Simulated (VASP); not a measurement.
Consider the following.

```
CELL_PARAMETERS angstrom
      0.00000     2.64298     2.64298
      2.64298     0.00000     2.64298
      2.64298     2.64298     0.00000
ATOMIC_POSITIONS crystal
  Yb 0.00000 0.00000 0.00000
```

These are vdW-DF-cx, VASP's PBE PAW potentials (set 64) (plane waves; VASP) values and carry that method's errors. Numerical set-up: 520 eV cut-off, 10×10×10 Γ-centred mesh, tetrahedra with Blöchl corrections, potentials Yb_2.

The 4f electrons are frozen in the core of the lanthanide potential, so the filled 4f levels of divalent Yb, which lie close below the Fermi level in the real metal, are missing from the density of states.

Q: Tabulate the total density of states (states/eV per cell) against energy (eV; zero at the valence-band maximum or, without a gap, the Fermi level).

A: 
```
E (eV) | DOS (states/eV)
    -9.97 |  0.00
    -9.85 |  0.00
    -9.62 |  0.00
    -9.50 |  0.00
    -9.27 |  0.00
    -9.15 |  0.00
    -8.92 |  0.00
    -8.80 |  0.00
    -8.57 |  0.00
    -8.45 |  0.00
    -8.22 |  0.00
    -8.10 |  0.00
    -7.99 |  0.00
    -7.76 |  0.00
    -7.64 |  0.00
    -7.41 |  0.00
    -7.29 |  0.00
    -7.06 |  0.00
    -6.94 |  0.00
    -6.71 |  0.00
    -6.59 |  0.00
    -6.36 |  0.00
    -6.24 |  0.00
    -6.13 |  0.00
    -5.89 |  0.00
    -5.78 |  0.00
    -5.54 |  0.00
    -5.43 |  0.00
    -5.20 |  0.00
    -5.08 |  0.00
    -4.85 | # 0.07
    -4.73 | # 0.08
    -4.50 | # 0.12
    -4.38 | ## 0.13
    -4.27 | ## 0.14
    -4.03 | ## 0.17
    -3.92 | ## 0.18
    -3.68 | ## 0.21
    -3.57 | ### 0.22
    -3.33 | ### 0.25
    -3.22 | ### 0.26
    -2.99 | ### 0.29
    -2.87 | #### 0.31
    -2.64 | #### 0.35
    -2.52 | #### 0.37
    -2.29 | ##### 0.41
    -2.17 | ##### 0.44
    -2.05 | ##### 0.47
    -1.82 | ###### 0.56
    -1.71 | ######## 0.67
    -1.47 | ######## 0.66
    -1.36 | ######## 0.68
    -1.12 | ######### 0.75
    -1.01 | ######### 0.81
    -0.78 | ######### 0.74
    -0.66 | ######## 0.73
    -0.43 | ######## 0.68
    -0.31 | ####### 0.59
    -0.19 | ##### 0.46
     0.04 | # 0.10
     0.16 | ####### 0.57
     0.39 | ############################## 2.59
     0.50 | ############################ 2.45
     0.74 | ################ 1.40
     0.85 | ############# 1.10
     1.09 | ################# 1.49
     1.20 | ##################### 1.78
     1.44 | ######################## 2.08
     1.55 | ###################### 1.93
     1.67 | ################## 1.55
     1.90 | ############# 1.08
     2.02 | ########### 0.98
     2.25 | ########## 0.83
     2.37 | ######### 0.79
     2.60 | ######### 0.76
     2.72 | ######## 0.69
     2.95 | ###### 0.54
     3.06 | ########## 0.89
     3.30 | ##################### 1.77
     3.41 | #################### 1.69
```
The zero is the highest occupied level on the k-mesh. The gap of 0.02 eV above it is too small for this mesh to settle, and real Yb is a metal at ambient pressure. Within 2 eV below the zero the largest weight inside VASP's projection spheres is Yb d, then Yb s.

The crystal is elemental Yb in the fcc structure. It was relaxed first, which changed the volume by -10 %.
